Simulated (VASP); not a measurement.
# A slab model of TaC(111), strained, part 2 of 3

Aim: model TaC(111), strained by a slab and find how far its highest filled level lies below the vacuum.

VASP 6.6.1; PBE with D3(BJ); plane waves and PAW (Ta, C).

So far. Step 2 (Surface relaxation): The run ended after 10 ionic steps, 0.294 eV below its first step, once the forces on the free atoms met EDIFFG = -0.03.

## 3. Potential and states of the slab

A static run writes the electrostatic potential without exchange and correlation (LVHAR), which is flat in the vacuum and gives the level to count from. The dipole correction cancels the field that unlike faces would set up across the vacuum.

The input, INCAR:

```
SYSTEM = Ta4C3
PREC = Normal
ENCUT = 400
EDIFF = 1E-06
NELM = 120
ISMEAR = -1
SIGMA = 0.1
LREAL = .FALSE.
ALGO = Fast
GGA = PE
IVDW = 12
NBANDS = 34
LASPH = .TRUE.
LORBIT = 11
LWAVE = .FALSE.
LCHARG = .TRUE.
IDIPOL = 3
LDIPOL = .TRUE.
DIPOL = 0.5 0.5 0.5
LVHAR = .TRUE.
LVACPOTAV = .TRUE.
LELF = .TRUE.
NEDOS = 1500
```

The input, POSCAR:

```
Ta4C3
1.0
    3.1300000000      0.0000000000      0.0000000000
   -1.5650000000      2.7106595138      0.0000000000
    0.0000000000      0.0000000000     25.7716977899
Ta C
4 3
Direct
    0.6666666700      0.3333333300      0.3531759146
    0.3333333300      0.6666666700      0.4486852294
    0.0000000000      0.0000000000      0.5513147706
    0.6666666700      0.3333333300      0.6468240854
    0.0000000000      0.0000000000      0.3983967066
    0.6666666700      0.3333333300      0.5000000000
    0.3333333300      0.6666666700      0.6016032934
```

The input, KPOINTS:

```
Automatic mesh
0
Gamma
12 12 1
0 0 0
```

The input, KPOINTS_OPT:

```
Line mode
14
Line-mode
Reciprocal
  0.00000000   0.00000000   0.00000000 GAMMA
  0.50000000   0.00000000   0.00000000 M

  0.50000000   0.00000000   0.00000000 M
  0.33333333   0.33333333   0.00000000 K

  0.33333333   0.33333333   0.00000000 K
  0.00000000   0.00000000   0.00000000 GAMMA
```

Potentials, in the order of the species: Ta and C (PBE family, release 64).

On the command line:

```bash
$ mpirun -np 2 vasp_std
```

Log:

```text
[banner, memory and clock lines left out]
running    2 mpi-ranks, on    1 nodes
 distrk:  each k-point on    2 cores,    1 groups
 distr:  one band on    1 cores,    2 groups

 POSCAR found type information on POSCAR TaC
 POSCAR found :  2 types and       7 ions
 LDA part: xc-table for (Slater+PW92), standard interpolation
 POSCAR, INCAR and KPOINTS ok, starting setup
 FFT: planning ... GRIDC
 FFT: planning ... GRID_SOFT
 FFT: planning ... GRID
 WAVECAR not read
 entering main loop
       N       E                     dE             d eps       ncg     rms          rms(c)
DAV:   1     0.114731926568E+03    0.11473E+03   -0.10302E+04  1292   0.606E+02
DAV:   2    -0.712698957584E+02   -0.18600E+03   -0.17113E+03  1802   0.157E+02
DAV:   3    -0.886823075201E+02   -0.17412E+02   -0.16725E+02  1660   0.474E+01
DAV:   4    -0.893375132694E+02   -0.65521E+00   -0.64858E+00  1832   0.101E+01
DAV:   5    -0.893595673436E+02   -0.22054E-01   -0.22024E-01  1840   0.174E+00    0.450E+01
RMM:   6    -0.792066122519E+02    0.10153E+02   -0.29066E+01  1500   0.158E+01    0.177E+01
RMM:   7    -0.832546459652E+02   -0.40480E+01   -0.75093E+00  1466   0.868E+00    0.124E+01
RMM:   8    -0.777172334744E+02    0.55374E+01   -0.39255E+00  1511   0.581E+00    0.618E+00
RMM:   9    -0.767602512404E+02    0.95698E+00   -0.42607E-01  1483   0.235E+00    0.830E-01
RMM:  10    -0.767447793777E+02    0.15472E-01   -0.10896E-01  1748   0.103E+00    0.498E-01
RMM:  11    -0.767450676195E+02   -0.28824E-03   -0.19006E-02  1743   0.475E-01    0.212E-01
RMM:  12    -0.767447164311E+02    0.35119E-03   -0.75107E-03  1819   0.269E-01    0.107E-01
RMM:  13    -0.767450120209E+02   -0.29559E-03   -0.13038E-03  1892   0.112E-01    0.780E-02
RMM:  14    -0.767450203506E+02   -0.83297E-05   -0.21679E-04  1622   0.468E-02    0.464E-02
RMM:  15    -0.767451122804E+02   -0.91930E-04   -0.67821E-05  1753   0.253E-02    0.103E-02
RMM:  16    -0.767452852096E+02   -0.17293E-03   -0.38025E-05  1735   0.145E-02    0.136E-02
RMM:  17    -0.767454102403E+02   -0.12503E-03   -0.23662E-05  1612   0.938E-03    0.395E-03
RMM:  18    -0.767454401266E+02   -0.29886E-04   -0.58762E-06  1467   0.504E-03    0.406E-03
RMM:  19    -0.767454586697E+02   -0.18543E-04   -0.31847E-06  1387   0.453E-03    0.286E-03
RMM:  20    -0.767454633474E+02   -0.46776E-05   -0.72546E-07  1238   0.224E-03    0.136E-03
RMM:  21    -0.767454676028E+02   -0.42554E-05   -0.39096E-07  1113   0.134E-03    0.121E-03
RMM:  22    -0.767454694615E+02   -0.18587E-05   -0.15025E-07   922   0.102E-03    0.601E-04
RMM:  23    -0.767454720145E+02   -0.25529E-05   -0.62420E-08   740   0.771E-04    0.746E-04
RMM:  24    -0.767454726037E+02   -0.58923E-06   -0.18558E-08   611   0.636E-04
|                                                                             |
|           W    W    AA    RRRRR   N    N  II  N    N   GGGG   !!!           |
|           W    W   A  A   R    R  NN   N  II  NN   N  G    G  !!!           |
|           W    W  A    A  R    R  N N  N  II  N N  N  G       !!!           |
|           W WW W  AAAAAA  RRRRR   N  N N  II  N  N N  G  GGG   !            |
|           WW  WW  A    A  R   R   N   NN  II  N   NN  G    G                |
|           W    W  A    A  R    R  N    N  II  N    N   GGGG   !!!           |
|                                                                             |
|     Did not find any points to average over, which means that no vacuum     |
|     field-free region was found. Please increase the size of  your cell     |
|     in the dimension of the dipole correction to obtain accurate            |
|     workfunction values.                                                    |
|                                                                             |

   1 F= -.79370523E+02 E0= -.79325536E+02  d E =-.899739E-01
 Start KPOINTS_OPT (optional k-point list driver)
k-point batch [1-19\42]
       N       E                     dE             ncg
DAV:   1     0.300853234820E+03   -0.11697E+05     1308
DAV:   2    -0.277505141148E+04   -0.30759E+04     1752
DAV:   3    -0.306126639363E+04   -0.28621E+03     1680
DAV:   4    -0.307070763009E+04   -0.94412E+01     1744
DAV:   5    -0.307114220853E+04   -0.43458E+00     1896
DAV:   6    -0.307115687751E+04   -0.14669E-01     1870
DAV:   7    -0.307115726184E+04   -0.38433E-03     1944
DAV:   8    -0.307115727342E+04   -0.11575E-04     1680
DAV:   9    -0.307115727388E+04   -0.46773E-06     1368
[...]
k-point batch [39-42\42]
       N       E                     dE             ncg
DAV:   1     0.135697533962E+05   -0.90691E+02      272
DAV:   2     0.129362035040E+05   -0.63355E+03      318
DAV:   3     0.128702164229E+05   -0.65987E+02      368
DAV:   4     0.128672165208E+05   -0.29999E+01      390
DAV:   5     0.128670936509E+05   -0.12287E+00      366
DAV:   6     0.128670857406E+05   -0.79102E-02      448
DAV:   7     0.128670856971E+05   -0.43588E-04      400
DAV:   8     0.128670856956E+05   -0.14934E-05      392
DAV:   9     0.128670856955E+05   -0.41116E-07      272
```

Wall time 54 s (2 MPI ranks of AMD EPYC 9R14 (Zen 4), shared host); peak memory 0.41 GiB.

OUTCAR, selected parts (step 3):

```text
 Found     19 irreducible k-points:

   k-points           NKPTS =     19   k-points in BZ     NKDIM =     19   number of bands    NBANDS=     34

   NELECT =      32.0000    total number of electrons

 E-fermi :   0.2433

 k-point     1 :       0.0000    0.0000    0.0000
  band No.  band energies     occupation
    ...
     13      -1.1326      2.00000
     14      -0.5257      1.99909
     15      -0.5257      1.99909
     16      -0.4854      1.99863
     17      -0.3752      1.99589
     18       0.6097      0.04998
     19       0.6097      0.04997
     20       1.3694      0.00003
     21       1.4055      0.00002
     22       1.4055      0.00002
    ...

 k-point     2 :       0.0833    0.0000    0.0000
  band No.  band energies     occupation
    ...
     13      -1.1647      2.00000
     14      -0.7848      1.99993
     15      -0.5090      1.99892
     16      -0.3144      1.99246
     17      -0.2361      1.98358
     18       0.4630      0.19999
     19       0.6395      0.03735
     20       0.9363      0.00195
     21       1.5510      0.00000
     22       2.0440      0.00000
    ...

 Edisp (eV)   -2.62505

  Total      -4.12313    -4.12313    -0.51796     0.00000     0.00000     0.00000
  in kB     -30.21170   -30.21170    -3.79530     0.00000     0.00000     0.00000
  external pressure =      -21.41 kB  Pullay stress =        0.00 kB

 POSITION                                       TOTAL-FORCE (eV/Angst)
 -----------------------------------------------------------------------------------
      1.56500      0.90355      9.10194         0.000000      0.000000      0.004092
     -0.00000      1.80711     11.56338        -0.000000      0.000000      0.001144
      0.00000      0.00000     14.20832         0.000000      0.000000     -0.001144
      1.56500      0.90355     16.66975         0.000000      0.000000     -0.004092
      0.00000      0.00000     10.26736        -0.000000      0.000000     -0.000454
      1.56500      0.90355     12.88585        -0.000000      0.000000      0.000000
     -0.00000      1.80711     15.50434         0.000000      0.000000      0.000454
 -----------------------------------------------------------------------------------
    total drift:                                0.000000      0.000000     -0.000237

  FREE ENERGIE OF THE ION-ELECTRON SYSTEM (eV)
  ---------------------------------------------------
  free  energy   TOTEN  =       -79.3705226393 eV

  energy  without entropy=      -79.2805486895  energy(sigma->0) =      -79.32553566

 vacuum level on the upper side and lower side of the slab         4.930         4.930

[... 9 parts as in an earlier step ...]

[... 6 further parts left out ...]
```

Numbers from this step:

```
electronic cycles                          : 24
Fermi energy                               : 0.2433 eV
DOS at the Fermi level                     : 2.739 states/eV/cell
vacuum levels                              : 4.955, 4.955 eV
work functions of the upper and lower face : 4.712, 4.712 eV
```

The electronic bands at the labelled points (eV, zero at the Fermi level; # counts the bands kept):

| point | #10 | #11 | #12 | #13 | #14 | #15 | #16 | #17 |
| --- | --- | --- | --- | --- | --- | --- | --- | --- |
| Γ | -1.38 | -0.77 | -0.77 | -0.73 | -0.62 | 0.37 | 0.37 | 1.13 |
| 0.54 of the way | -2.84 | -1.14 | -1.02 | -0.64 | 0.81 | 1.04 | 1.13 | 1.56 |
| M | -2.49 | -0.96 | 0.08 | 0.12 | 1.32 | 2.40 | 2.47 | 2.81 |
| 0.46 of the way | -2.00 | -0.95 | -0.12 | -0.07 | 1.49 | 2.02 | 2.02 | 2.64 |
| K | -0.79 | -0.79 | -0.33 | -0.33 | 1.05 | 1.91 | 1.91 | 1.99 |
| 0.46 of the way | -1.59 | -1.52 | -0.83 | -0.75 | 0.55 | 0.71 | 1.12 | 2.13 |
| Γ | -1.38 | -0.77 | -0.77 | -0.73 | -0.62 | 0.37 | 0.37 | 1.13 |

Of the projections kept (Ta, C), the largest for each band there; the rest of the weight can lie on other orbitals:

| point | #10 | #11 | #12 | #13 | #14 | #15 | #16 | #17 |
| --- | --- | --- | --- | --- | --- | --- | --- | --- |
| Γ | Ta 0.97 | Ta 1.00 | Ta 1.00 | Ta 0.92 | Ta 0.96 | Ta 0.96 | Ta 0.96 | Ta 0.65 |
| M | Ta 0.54 | Ta 0.69 | Ta 0.98 | Ta 0.98 | Ta 0.84 | Ta 0.89 | Ta 0.92 | Ta 0.86 |
| K | Ta 0.98 | Ta 0.98 | Ta 0.97 | Ta 0.97 | Ta 0.80 | Ta 0.88 | Ta 0.88 | Ta 0.86 |
| Γ | Ta 0.97 | Ta 1.00 | Ta 1.00 | Ta 0.92 | Ta 0.96 | Ta 0.96 | Ta 0.96 | Ta 0.65 |

The density of states has structure finer than the step of the table below, so its rows give means over 0.5 eV, whole bins alone (the curve runs from -12.0 to 7.90 eV). Peaks (eV: height): total -4.71: 9.44, -0.97: 6.26, 3.97: 7.67, 6.63: 5.31; Ta s -6.51: 0.678, -5.64: 0.509, -1.04: 0.264, 5.90: 0.627; Ta p -11.58: 0.639, -4.71: 1.37, -0.97: 0.524, 6.70: 0.462; Ta d -4.71: 4.56, -0.97: 3.67, 1.30: 3.54, 3.97: 5.79; C s -11.58: 2.00, 7.37: 0.308.

Means over bins of 0.067 eV. Table of density of states by energy, zero at the Fermi level; means over each step; values in states/eV/cell:

| energy (eV) | total | Ta s | Ta p | Ta d | C s | C p |
| --- | --- | --- | --- | --- | --- | --- |
| -11.5 | 3.82 | 0.248 | 0.541 | 0.891 | 1.64 | 0.0110 |
| -11.0 | 1.37 | 0.0635 | 0.241 | 0.245 | 0.605 | 0.00509 |
| -10.5 | 0.193 | 0.00587 | 0.0401 | 0.0275 | 0.0878 | 5.5e-4 |
| -10.0 | 0.00196 | 2.9e-5 | 3.6e-4 | 1.5e-4 | 9.0e-4 | 0 |
| -9.5 | 0 | 0 | 0 | 0 | 0 | 0 |
| -9.0 | 4.5e-5 | 1.5e-5 | 0 | 0 | 0 | 0 |
| -8.5 | 0.0201 | 0.00656 | 5.1e-4 | 0.00642 | 1.3e-4 | 0.00352 |
| -8.0 | 0.503 | 0.158 | 0.0173 | 0.164 | 0.00529 | 0.0886 |
| -7.5 | 1.03 | 0.290 | 0.0521 | 0.343 | 0.0157 | 0.188 |
| -7.0 | 1.81 | 0.437 | 0.127 | 0.626 | 0.0287 | 0.356 |
| -6.5 | 3.00 | 0.639 | 0.281 | 1.04 | 0.0473 | 0.619 |
| -6.0 | 2.32 | 0.413 | 0.218 | 0.838 | 0.0422 | 0.489 |
| -5.5 | 3.64 | 0.453 | 0.549 | 1.32 | 0.0269 | 0.824 |
| -5.0 | 6.39 | 0.210 | 0.902 | 2.96 | 0.0302 | 1.60 |
| -4.5 | 8.44 | 0.0836 | 1.10 | 4.14 | 0.0233 | 2.16 |
| -4.0 | 5.51 | 0.0744 | 0.596 | 2.87 | 0.0140 | 1.27 |
| -3.5 | 1.94 | 0.0332 | 0.174 | 1.05 | 0.0119 | 0.389 |
| -3.0 | 1.07 | 0.0146 | 0.0883 | 0.533 | 0.00610 | 0.255 |
| -2.5 | 1.55 | 0.0209 | 0.133 | 0.756 | 0.00372 | 0.379 |
| -2.0 | 1.47 | 0.0502 | 0.0702 | 0.941 | 0.00584 | 0.170 |
| -1.5 | 1.80 | 0.0898 | 0.120 | 1.13 | 0.0106 | 0.0938 |
| -1.0 | 5.37 | 0.230 | 0.444 | 3.16 | 0.0181 | 0.361 |
| -0.5 | 4.58 | 0.134 | 0.467 | 2.76 | 0.00868 | 0.183 |
| 0.0 | 2.73 | 0.0425 | 0.370 | 1.59 | 0.00798 | 0.0622 |
| 0.5 | 2.00 | 0.0268 | 0.0853 | 1.39 | 0.00575 | 0.0949 |
| 1.0 | 3.73 | 0.0539 | 0.159 | 2.50 | 0.0198 | 0.265 |
| 1.5 | 4.14 | 0.0618 | 0.177 | 2.85 | 0.0197 | 0.306 |
| 2.0 | 5.33 | 0.114 | 0.216 | 3.67 | 0.0300 | 0.371 |
| 2.5 | 6.00 | 0.116 | 0.175 | 4.46 | 0.0358 | 0.377 |
| 3.0 | 6.36 | 0.143 | 0.142 | 4.86 | 0.0410 | 0.455 |
| 3.5 | 6.72 | 0.200 | 0.146 | 5.11 | 0.0354 | 0.569 |
| 4.0 | 6.97 | 0.205 | 0.174 | 5.19 | 0.0425 | 0.612 |
| 4.5 | 3.06 | 0.0906 | 0.0915 | 1.79 | 0.0456 | 0.242 |
| 5.0 | 3.71 | 0.208 | 0.149 | 1.91 | 0.0732 | 0.288 |
| 5.5 | 3.30 | 0.371 | 0.130 | 1.32 | 0.0822 | 0.159 |
| 6.0 | 4.51 | 0.590 | 0.242 | 1.76 | 0.121 | 0.222 |
| 6.5 | 5.15 | 0.417 | 0.381 | 2.06 | 0.172 | 0.338 |
| 7.0 | 3.93 | 0.219 | 0.393 | 1.61 | 0.193 | 0.299 |
| 7.5 | 3.39 | 0.228 | 0.323 | 1.28 | 0.243 | 0.226 |

The planar average of the electrostatic potential oscillates, so the rows of the table below give means over windows of 1 Å about each position, cut where the curve ends. Its maxima inside the range that stand out by 2 % of the span (Å: eV): 9.6: -8.18, 10.8: -7.41, 12.3: -6.89, 12.9: -7.52, 13.5: -6.89, 14.9: -7.41, 16.2: -8.18. Its minima: 9.2: -9.41, 10.0: -9.43, 11.6: -10.3, 12.6: -8.04, 13.2: -8.04, 14.2: -10.3, 15.7: -9.43, 16.6: -9.41.

Zero at the Fermi level. Table of planar average of the electrostatic potential by height; means over each step:

height (Å), planar average of the electrostatic potential (eV) and a bar from the least value:
```
        0        4.7 ##############################
        1        4.7 ##############################
        2        4.7 ##############################
        3        4.7 ##############################
        4        4.7 ##############################
        5        4.7 ##############################
        6        4.7 ##############################
        7        4.1 #############################
        8       -0.5 ###################
        9       -8.4 ##
       10       -8.8 #
       11       -8.6 #
       12       -8.5 #
       13       -7.7 ###
       14       -9.1 
       15       -8.3 ##
       16       -8.8 #
       17       -7.3 ####
       18        1.3 #######################
       19        4.3 #############################
       20        4.7 ##############################
       21        4.7 ##############################
       22        4.7 ##############################
       23        4.7 ##############################
       24        4.7 ##############################
       25        4.7 ##############################
```

Density of states in the PAW spheres, an atom over height of the layer and energy from the Fermi level.

Ten even steps from '0' (0.02 states/eV) to '9' (1.78 states/eV), each cell a mean:
```
2010102
4010104
6010106
8020208
6020206
1010101
1010101
1010101
0011100
0000000
1011101
3141413
5372735
5493945
3262623
2131312
1120211
1120211
2130312
0020200
0010100
0000000
```
Columns: height of the layer (Å) from 9.1 to 16.7; rows upwards: energy from the Fermi level (eV) from -7.9 to 0.5.

Valence density in the ca plane at fractional y = 0.333, with atoms of Ta and C within 0.2 Å of it. It is the smooth field of the valence electrons, not physical close to the nuclei.

Ten even steps from '0' (0.0 e/Å³) to '9' (1.6 e/Å³), each cell a mean:
```
00000000000000000011222221111345421111222221
00000000000000000012222111112589842111112222
00000000000000000012211111112699942111111232
00000000000000000012222111112489731111122222
00000000000000000011222221111234321112222221
00000000000000000001112332211111111222322111
00000000000000000001112333221111111223332111
00000000000000000001112232211122211122322111
```
Columns run along c (16.0 Å, from fractional 0.07 to 0.69 of the cell), rows up along a (3.1 Å). Atoms in or near the plane, at fractional coordinates: Ta at (0.35, 0.67), Ta at (0.65, 0.67), C at (0.50, 0.67).

ELF in the ca plane at fractional y = 0.333, with atoms of Ta and C within 0.2 Å of it. It is the smooth field of the valence electrons, not physical close to the nuclei.

Ten even steps from '0' (0.00) to '9' (0.77), each cell a mean:
```
00000000000010112221113565324899963235542012
00000000000000000000000234337985996334210000
00000000000001000000000123348941797333200000
00000000000000000000001234337987995334310000
00000000000000122222113565324799963235642112
00000000000111245664336886311356421246874335
00000000000011356776557886311133211247886457
00000000000014245554335785322366531246874234
```
Columns run along c (16.0 Å, from fractional 0.07 to 0.69 of the cell), rows up along a (3.1 Å). Atoms in or near the plane, at fractional coordinates: Ta at (0.35, 0.67), Ta at (0.65, 0.67), C at (0.50, 0.67).

Electrostatic potential energy in the ca plane at fractional y = 0.333, with atoms of Ta and C within 0.2 Å of it. With pseudopotentials it is smooth inside the atoms' cores, unlike the true potential.

Values in eV, 5 rows by 16 columns, each cell a mean:
```
  5   5   5   5   5   4  -5 -19  -9  -2  -5 -14  -4  -2 -12 -18
  5   5   5   5   5   3 -10 -26 -14   0  -8 -24  -2  -1 -19 -25
  5   5   5   5   5   4  -5 -19  -9  -2  -5 -15  -4  -2 -13 -18
  5   5   5   5   5   5   2  -4  -3  -8  -9  -2 -11  -6  -3  -4
  5   5   5   5   5   5   2  -4  -3  -8  -9  -2 -11  -7  -3  -3
```
Columns run along c (16.0 Å, from fractional 0.07 to 0.69 of the cell; values clipped at the 3rd and 97th percentile), rows up along a (3.1 Å). Atoms in or near the plane, at fractional coordinates: Ta at (0.35, 0.67), Ta at (0.65, 0.67), C at (0.50, 0.67).

The density of states holds every band computed, so its fall toward the upper end of the range is no gap.

The map of layer states is cut here 0.5 eV above the Fermi level, so it leaves out the states above that.

The vacuum level lies 4.71 eV above the Fermi level at the upper face; both faces agree, as the slab has next to no dipole.

The program found no field-free point at its default tolerance, and its printed vacuum level lies off the flat part of the planar average, by -0.03 eV at the upper face; the levels here are read from the flat part.

On this mesh the fine structure of the density of states is sampling noise, and high empty states may be cut by the number of bands.

(Part 2 of 3 ends here.)

[Lines on the potential files, build, host, timing and source positions are cut from VASP's logs without a mark.]

[Logs are printed without paths, hosts, clocks, repeated set-up lines and the standing remarks that a program may print on its own settings, such as how far it seeks lower states.]

[Hosts, paths, dates, database ids (printed as entryN), source tags and the programs' standing remarks are cut or masked in the printed files.]

[In band tables of VASP the shares of atoms and orbitals are scaled to a sum of 1 inside the atoms' spheres.]

[Runs that stopped without an error message from VASP are left out.]
